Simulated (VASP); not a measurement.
# Be (P6_3/mmc) in VASP: a series of runs

The runs below take Be through single point, with PBE+D3(BJ).

Everything below comes from runs of VASP 6.6.1. Logs are shortened: lines on timing, memory, paths and dates and some standing lists are left out, and cuts for length are marked.

## (1) The crystal as given

The structure is hexagonal, space group P6_3/mmc (No. 194). Conventional cell: a = 2.165 Å, b = 2.165 Å, c = 3.498 Å, α = 90.00°, β = 90.00°, γ = 120.00°. Around Be (site symmetry -6m2) lie 12 Be at 2.15 to 2.17 Å.

The cell was built by a generator and needn't be a form met in nature.

## (2) Single point, PBE+D3(BJ)

File INCAR:

```
PREC = Accurate
ENCUT = 520
EDIFF = 1E-6
ISMEAR = -1
SIGMA = 0.1
LREAL = F
LASPH = T
NELM = 60
ALGO = Normal
ISIF = 2
LWAVE = F
LCHARG = F
GGA = PE
IVDW = 12
NBANDS = 15
```

File KPOINTS:

```
Automatic mesh
0
Gamma
  12 12 9
```

File POSCAR:

```
Be
1.0
    3.7500000000      0.0000000000      0.0000000000
   -1.8750000000      3.2475952642      0.0000000000
    0.0000000000      0.0000000000      3.4981376594
Be
6
Direct
    0.6666666667      0.3333333333      0.0000000000
    0.0000000000      0.0000000000      0.0000000000
    0.3333333333      0.6666666667      0.0000000000
    0.0000000000      0.6666666667      0.5000000000
    0.3333333333      0.3333333333      0.5000000000
    0.6666666667      0.0000000000      0.5000000000
```

Potentials or basis: VASP PAW PBE potentials, release 64 (Be).

Command:

```sh
$ cat potpaw_PBE.64/Be/POTCAR > POTCAR
$ mpirun -np 1 vasp_std > vasp.out
```

OUTCAR:

```text
PREC = Accurate
   ENCUT = 520
   EDIFF = 1E-6
   ISMEAR = -1
   LREAL = F
   LASPH = T
   NELM = 60
   ISIF = 2
   GGA = PE
   IVDW = 12
 IVDW          = 12

 ion  position               nearest neighbor table
   1  0.667  0.333  0.000-   6 2.15   6 2.15   4 2.15   4 2.15   5 2.15   5 2.15   3 2.17   2 2.17
                             3 2.17   2 2.17   2 2.17   3 2.17
   2  0.000  0.000  0.000-   6 2.15   6 2.15   4 2.15   4 2.15   5 2.15   5 2.15   1 2.17   3 2.17
                             1 2.17   3 2.17   1 2.17   3 2.17
   3  0.333  0.667  0.000-   4 2.15   4 2.15   6 2.15   6 2.15   5 2.15   5 2.15   2 2.17   1 2.17
                             1 2.17   2 2.17   2 2.17   1 2.17
   4  0.000  0.667  0.500-   3 2.15   3 2.15   2 2.15   2 2.15   1 2.15   1 2.15   6 2.17   5 2.17
                             6 2.17   5 2.17   5 2.17   6 2.17
   5  0.333  0.333  0.500-   2 2.15   2 2.15   1 2.15   1 2.15   3 2.15   3 2.15   6 2.17   4 2.17
                             6 2.17   4 2.17   4 2.17   6 2.17
   6  0.667  0.000  0.500-   2 2.15   2 2.15   1 2.15   1 2.15   3 2.15   3 2.15   4 2.17   5 2.17
                             5 2.17   4 2.17   5 2.17   4 2.17

  LATTYP: Found a hexagonal cell.
 ALAT       =     3.7500000000
 C/A-ratio  =     0.9328367092

  Lattice vectors:

 A1 = (   3.7500000000,   0.0000000000,   0.0000000000)
 A2 = (  -1.8750000000,   3.2475952642,   0.0000000000)
 A3 = (   0.0000000000,   0.0000000000,   3.4981376594)

Analysis of symmetry for initial positions (statically):
=====================================================================
 Subroutine PRICEL returns following result:

  LATTYP: Found a hexagonal cell.
 ALAT       =     2.1650635092
 C/A-ratio  =     1.6157205756

  Lattice vectors:

 A1 = (  -1.8749999996,  -1.0825317549,   0.0000000000)
 A2 = (   1.8749999998,  -1.0825317546,   0.0000000000)
 A3 = (   0.0000000000,   0.0000000000,   3.4981376594)

   3 primitive cells build up your supercell.

 Routine SETGRP: Setting up the symmetry group for a
 hexagonal supercell.

 Subroutine GETGRP returns: Found 24 space group operations
 (whereof 12 operations were pure point group operations)
 out of a pool of 24 trial point group operations.

The static configuration has the point symmetry D_3h.
 The point group associated with its full space group is D_6h.

Analysis of symmetry for dynamics (positions and initial velocities):
=====================================================================
 Subroutine PRICEL returns following result:

  LATTYP: Found a hexagonal cell.
 ALAT       =     2.1650635092
 C/A-ratio  =     1.6157205756

  Lattice vectors:

 A1 = (  -1.8749999996,  -1.0825317549,   0.0000000000)
 A2 = (   1.8749999998,  -1.0825317546,   0.0000000000)
 A3 = (   0.0000000000,   0.0000000000,   3.4981376594)

   3 primitive cells build up your supercell.

 Routine SETGRP: Setting up the symmetry group for a
 hexagonal supercell.

 Subroutine GETGRP returns: Found 24 space group operations
 (whereof 12 operations were pure point group operations)
 out of a pool of 24 trial point group operations.

The dynamic configuration has the point symmetry D_3h.
 The point group associated with its full space group is D_6h.

 Subroutine INISYM returns: Found 24 space group operations
 (whereof 12 operations are pure point group operations),
 and found     3 'primitive' translations

----------------------------------------------------------------------------------------

                                     Primitive cell

  volume of cell :      14.2007

  direct lattice vectors                    reciprocal lattice vectors
    -1.875000000 -1.082531755  0.000000000    -0.266666667 -0.461880215  0.000000000
     1.875000000 -1.082531755  0.000000000     0.266666667 -0.461880215  0.000000000
     0.000000000  0.000000000  3.498137659     0.000000000  0.000000000  0.285866394

  length of vectors
     2.165063509  2.165063509  3.498137659     0.533333333  0.533333333  0.285866394

  position of ions in fractional coordinates (direct lattice)
     0.000000000  0.000000000  0.000000000
     0.333333333  0.666666667  0.500000000

  ion indices of the primitive-cell ions
   primitive index   ion index
                 1           1
                 2           6

----------------------------------------------------------------------------------------

 KPOINTS: Automatic mesh

Automatic generation of k-mesh.
 Grid dimensions read from file:
 generate k-points for:   12   12    9

 Generating k-lattice:

  Cartesian coordinates                     Fractional coordinates (reciprocal lattice)
     0.022222222  0.012830006  0.000000000     0.083333333  0.000000000  0.000000000
     0.000000000  0.025660012  0.000000000     0.000000000  0.083333333  0.000000000
     0.000000000  0.000000000  0.031762933     0.000000000  0.000000000  0.111111111

  Length of vectors
     0.025660012  0.025660012  0.031762933

  Shift w.r.t. Gamma in fractional coordinates (k-lattice)
     0.000000000  0.000000000  0.000000000

 Subroutine IBZKPT returns following result:
 ===========================================

 Found     95 irreducible k-points:

 Following reciprocal coordinates:
            Coordinates               Weight
  0.000000  0.000000  0.000000      1.000000
  0.083333 -0.000000  0.000000      6.000000
  0.166667 -0.000000  0.000000      6.000000
  0.250000 -0.000000  0.000000      6.000000
  0.333333 -0.000000  0.000000      6.000000
  0.416667 -0.000000  0.000000      6.000000
[... 16 lines left out ...]
  0.250000 -0.000000  0.111111     12.000000
  0.333333 -0.000000  0.111111     12.000000
 [... further k-points ...]
   k-points           NKPTS =     95   k-points in BZ     NKDIM =     95   number of bands    NBANDS=     15
   number of dos      NEDOS =    301   number of ions     NIONS =      6
   total plane-waves  NPLWV =  21952
   dimension x,y,z NGX =    28 NGY =   28 NGZ =   28
   dimension x,y,z NGXF=    56 NGYF=   56 NGZF=   56
   ions per type =               6
   NGX,Y,Z   is equivalent  to a cutoff of  12.41, 12.41, 13.31 a.u.
   NGXF,Y,Z  is equivalent  to a cutoff of  24.83, 24.83, 26.61 a.u.
 SYSTEM =  unknown system
   PREC   = accura    normal or accurate (medium, high low for compatibility)
   ISTART =      0    job   : 0-new  1-cont  2-samecut
   ICHARG =      2    charge: 1-file 2-atom 10-const
   ISPIN  =      1    spin polarized calculation?
   LNONCOLLINEAR =      F non collinear calculations
   LSORBIT =      F    spin-orbit coupling
   LASPH  =      T    aspherical Exc in radial PAW
   ENCUT  =  520.0 eV  38.22 Ry    6.18 a.u.   6.97  6.97  6.50*2*pi/ulx,y,z
   NELM   =     60;   NELMIN=  2; NELMDL= -5     # of ELM steps
   EDIFF  = 0.1E-05   stopping-criterion for ELM
   LREAL  =      F    real-space projection
   EDIFFG = 0.1E-04   stopping-criterion for IOM
   NSW    =      0    number of steps for IOM
   IBRION =     -1    ionic relax: 0-MD 1-quasi-New 2-CG
   NFREE  =      0    steps in history (QN), initial steepest desc. (CG)
   ISIF   =      2    stress and relaxation
   ISYM   =      2    0-nonsym 1-usesym 2-fastsym
   POTIM  = 0.5000    time-step for ionic-motion
   TEBEG  =    0.0;   TEEND  =   0.0 temperature during run
   PSTRESS=    0.0 pullay stress
   NELECT =      12.0000    total number of electrons
   NUPDOWN=      -1.0000    fix difference up-down
   EMIN   =  10.00;   EMAX   =-10.00  energy-range for DOS
   EFERMI =   0.00;   METHOD = LEGACY
   ISMEAR =    -1;   SIGMA  =   0.10  broadening in eV -4-tet -1-fermi 0-gaus
   EFERMI_NEDOS =   21; number of points for ismear=-14 and -15
   IALGO  =     38    algorithm
   IMIX   =      4    mixing-type and parameters
     AMIX     =   0.40;   BMIX     =  1.00
     AMIX_MAG =   1.60;   BMIX_MAG =  1.00
  volume/ion in A,a.u.               =       7.10        47.92
  Fermi-wavevector in a.u.,A,eV,Ry     =   1.073145  2.027951 15.669027  1.151641
  Thomas-Fermi vector in A             =   2.208936
   LORBIT       =      0    0 simple, 1 ext, 2 COOP (PROOUT), +10 PAW based schemes
   GGA     = PE    functional components
   LHFCALC =     F    Hartree Fock is set to
   AEXX    =    0.0000 exact exchange contribution
   IVDW    =    12    specifies the selected vdW correction
   LEPSILON=     F    determine dielectric tensor
   LRPA    =     F    only Hartree local field effects (RPA)
 non-spin polarized calculation
  energy-cutoff  :      520.00
  volume of cell :       42.60
 maximum number of plane-waves:      1160
 NGX is ok and might be reduce to    28
   NGX = 13   NGY = 13   NGZ = 13

 number of electron      12.0000000 magnetization

 Free energy of the ion-electron system (eV)
  ---------------------------------------------------
  ext. energy  EPLUGINS =         0.00000000
  ---------------------------------------------------
  free energy    TOTEN  =       -22.36438785 eV

  energy without entropy =      -22.35393159  energy(sigma->0) =      -22.35915972

 E-fermi :   8.0093     XC(G=0): -10.9653

 val. band max:        7.9907776524   @ k =   0.0833  -0.0000   0.3333
 cond. band min:       8.0170886138   @ k =   0.2500   0.1667   0.0000
 fundamental gap:      0.0263109614
 Fermi energy:         8.0092783046

 k-point     1 :       0.0000    0.0000    0.0000
  band No.  band energies     occupation
      1      -4.0091      2.00000
      2       2.8428      2.00000
      3       5.3507      2.00000
      4       5.3507      2.00000
      5       7.0787      1.99982
      6       7.0787      1.99982
      7       7.0787      1.99982
      8       7.0787      1.99982
      9       8.9862      0.00011
     10      14.8940      0.00000
     11      14.8940      0.00000
     12      15.1709      0.00000
     13      15.1709      0.00000
     14      15.1709      0.00000
     15      15.1709      0.00000
[... 397 lines left out ...]
 k-point    24 :       0.3333   -0.0000    0.1111
  band No.  band energies     occupation
      1      -2.7747      2.00000
      2       0.6274      2.00000
      3       3.0663      2.00000
      4       3.6739      2.00000
      5       5.0718      2.00000
      6       7.2679      1.99879
      7      10.1568      0.00000
      8      10.8543      0.00000
      9      11.6984      0.00000
     10      11.9913      0.00000
     11      13.2603      0.00000
     12      15.0871      0.00000
     13      16.1491      0.00000
     14      17.0357      0.00000
     15      20.0293      0.00000

 [... further k-points ...]

------------------------ aborting loop because EDIFF is reached ----------------------------------------

 Edisp (eV)   -2.38148

 E8    (eV) :    -0.8265

  FORCE on cell =-STRESS in cart. coord.  units (eV):
  Direction    XX          YY          ZZ          XY          YZ          ZX
  --------------------------------------------------------------------------------------
  -------------------------------------------------------------------------------------
  Total       2.59909     2.59909     0.05710     0.00000     0.00000     0.00000
  in kB      97.74664    97.74664     2.14726     0.00000     0.00000     0.00000
  external pressure =       65.88 kB  Pullay stress =        0.00 kB

 VOLUME and BASIS-vectors are now :
 -----------------------------------------------------------------------------
  energy-cutoff  :      520.00
  volume of cell :       42.60
      direct lattice vectors                 reciprocal lattice vectors
     3.750000000  0.000000000  0.000000000     0.266666667  0.153960072  0.000000000
    -1.875000000  3.247595264  0.000000000     0.000000000  0.307920144  0.000000000
     0.000000000  0.000000000  3.498137659     0.000000000  0.000000000  0.285866394

 POSITION                                       TOTAL-FORCE (eV/Angst)
 -----------------------------------------------------------------------------------
      1.87500      1.08253      0.00000         0.000000     -0.000000      0.000000
      0.00000      0.00000      0.00000        -0.000000     -0.000000     -0.000000
     -0.00000      2.16506      0.00000        -0.000000     -0.000000      0.000000
     -1.25000      2.16506      1.74907         0.000000      0.000000      0.000000
      0.62500      1.08253      1.74907         0.000000      0.000000     -0.000000
      2.50000      0.00000      1.74907         0.000000     -0.000000     -0.000000
 -----------------------------------------------------------------------------------
    total drift:                                0.000000      0.000000     -0.000000

  FREE ENERGIE OF THE ION-ELECTRON SYSTEM (eV)
  ---------------------------------------------------
  free  energy   TOTEN  =       -24.7458667335 eV

  energy  without entropy=      -24.7354104738  energy(sigma->0) =      -24.74063860
```

Wall time 31 s (1 thread of AMD EPYC 9R45 (Zen 5), shared host); peak memory 0.16 GiB.

Results:

```
Free energy                : -24.7459 eV
Pressure                   : 6.6 GPa
Band gap on the k mesh     : none (metal or under the smearing width)
Dispersion energy per atom : -0.397 eV
```

Levels at points of the mesh, in eV from the Fermi level:
```
           k point  band 4  band 5  band 6  band 7  band 8  band 9
(0.00, 0.00, 0.00)   -2.66   -0.93   -0.93   -0.93   -0.93    0.98
(0.50, 0.00, 0.00)   -3.21   -1.74   -1.74    1.31    1.31    3.79
```

Caveat: pairwise dispersion overbinds metals, which lowers pressure and volume.

## (3) Single point, PBE+D3(BJ)

This run uses another cell than the first one, of 7.46 Å³/atom, 1.051 times its volume.

File INCAR:

```
SYSTEM = Be
PREC = Accurate ; ENCUT = 520
EDIFF = 1E-6 ; ISMEAR = -1
SIGMA = 0.1 ; LREAL = .FALSE.
LASPH = .TRUE. ; NELM = 80
ALGO = Normal ; ISIF = 2
LWAVE = .FALSE. ; LCHARG = .FALSE.
GGA = PE ; IVDW = 12
NBANDS = 15
```

File KPOINTS:

```
Automatic mesh
0
G
  12 12 9
  0 0 0
```

File POSCAR:

```
Be
1.0
    3.7500000000      0.0000000000      0.0000000000
   -1.8750000000      3.2475952642      0.0000000000
    0.0000000000      0.0000000000      3.6749762344
Be
6
Direct
    0.6666666700      0.3333333300      0.0000000000
    0.0000000000      0.0000000000      0.0000000000
    0.3333333300      0.6666666700      0.0000000000
    0.0000000000      0.6666666700      0.5000000000
    0.3333333300      0.3333333300      0.5000000000
    0.6666666700      0.0000000000      0.5000000000
```

Potentials or basis: VASP PAW PBE potentials, release 64 (Be).

Command:

```sh
$ cat potpaw_PBE.64/Be/POTCAR > POTCAR
$ mpirun -np 1 vasp_std > vasp.out
```

OUTCAR:

```text
SYSTEM = Be
   PREC = Accurate
   ENCUT = 520
   EDIFF = 1E-6
   ISMEAR = -1
   LREAL = .FALSE.
   LASPH = .TRUE.
   NELM = 80
   ISIF = 2
   GGA = PE
   IVDW = 12
 IVDW          = 12

 ion  position               nearest neighbor table
   1  0.667  0.333  0.000-   3 2.17   2 2.17   3 2.17   2 2.17   2 2.17   3 2.17   6 2.22   6 2.22
                             4 2.22   4 2.22   5 2.22   5 2.22
   2  0.000  0.000  0.000-   1 2.17   3 2.17   1 2.17   3 2.17   1 2.17   3 2.17   6 2.22   6 2.22
                             5 2.22   5 2.22   4 2.22   4 2.22
[... 668 lines left out ...]
  -------------------------------------------------------------------------------------
  Total       2.56534     2.56534    -5.17806    -0.00000    -0.00000     0.00000
  in kB      91.83484    91.83484  -185.36578    -0.00000    -0.00000     0.00000
  external pressure =       -0.57 kB  Pullay stress =        0.00 kB

 VOLUME and BASIS-vectors are now :
 -----------------------------------------------------------------------------
  energy-cutoff  :      520.00
  volume of cell :       44.76
      direct lattice vectors                 reciprocal lattice vectors
     3.750000000  0.000000000  0.000000000     0.266666667  0.153960072  0.000000000
    -1.875000000  3.247595264  0.000000000     0.000000000  0.307920144  0.000000000
     0.000000000  0.000000000  3.674976234     0.000000000  0.000000000  0.272110603

 POSITION                                       TOTAL-FORCE (eV/Angst)
 -----------------------------------------------------------------------------------
      1.87500      1.08253      0.00000         0.000000     -0.000000     -0.000000
      0.00000      0.00000      0.00000         0.000000      0.000000     -0.000000
     -0.00000      2.16506      0.00000        -0.000000     -0.000000     -0.000000
     -1.25000      2.16506      1.83749        -0.000000      0.000000      0.000000
      0.62500      1.08253      1.83749         0.000000      0.000000      0.000000
      2.50000      0.00000      1.83749        -0.000000     -0.000000     -0.000000
 -----------------------------------------------------------------------------------
    total drift:                                0.000000      0.000000     -0.000000

  FREE ENERGIE OF THE ION-ELECTRON SYSTEM (eV)
  ---------------------------------------------------
  free  energy   TOTEN  =       -24.6078974075 eV

  energy  without entropy=      -24.5893238261  energy(sigma->0) =      -24.59861062
```

OSZICAR:

```text
N       E                     dE             d eps       ncg     rms          rms(c)
DAV:   1     0.774008072548E+01    0.77401E+01   -0.50447E+03  2850   0.686E+02
DAV:   2    -0.217115530511E+02   -0.29452E+02   -0.27738E+02  3870   0.133E+02
DAV:   3    -0.225609137786E+02   -0.84936E+00   -0.84094E+00  3774   0.170E+01
DAV:   4    -0.225646339137E+02   -0.37201E-02   -0.37179E-02  3403   0.139E+00
DAV:   5    -0.225646515415E+02   -0.17628E-04   -0.17629E-04  3851   0.783E-02    0.218E+00
DAV:   6    -0.224049329565E+02    0.15972E+00   -0.22175E-02  3263   0.165E+00    0.134E+00
DAV:   7    -0.223450635030E+02    0.59869E-01   -0.22156E-02  3256   0.170E+00    0.518E-02
DAV:   8    -0.223449658349E+02    0.97668E-04   -0.59104E-05  3669   0.579E-02    0.190E-02
DAV:   9    -0.223449606395E+02    0.51954E-05   -0.10435E-05  3543   0.289E-02    0.307E-03
DAV:  10    -0.223449599811E+02    0.65842E-06   -0.36554E-08  2503   0.947E-04
   1 F= -.24607897E+02 E0= -.24598611E+02  d E =-.185736E-01
```

It took 26 s on 1 thread of AMD EPYC 9R45 (Zen 5), shared host; peak memory 0.16 GiB.

What came out:

* Free energy: -24.6079 eV
* Pressure: -0.1 GPa
* Band gap on the k mesh: none (metal or under the smearing width)
* Dispersion energy per atom: -0.377 eV

Stress tensor (GPa, compression positive):
```
  9.18   0.00   0.00
  0.00   9.18   0.00
  0.00   0.00 -18.54
```

Levels at points of the mesh, in eV from the Fermi level:
```tsv
k point	band 2	band 3	band 4	band 5	band 6	band 7	band 8	band 9	band 10	band 11
(0.00, 0.00, 0.00)	-5.42	-2.26	-2.26	-0.67	-0.67	-0.67	-0.67	-0.04	6.04	6.04
(0.50, 0.00, 0.00)	-9.19	-5.06	-3.00	-1.99	-1.99	0.68	0.68	3.62	6.24	6.36
```

Caveat: pairwise dispersion overbinds metals, which lowers pressure and volume.
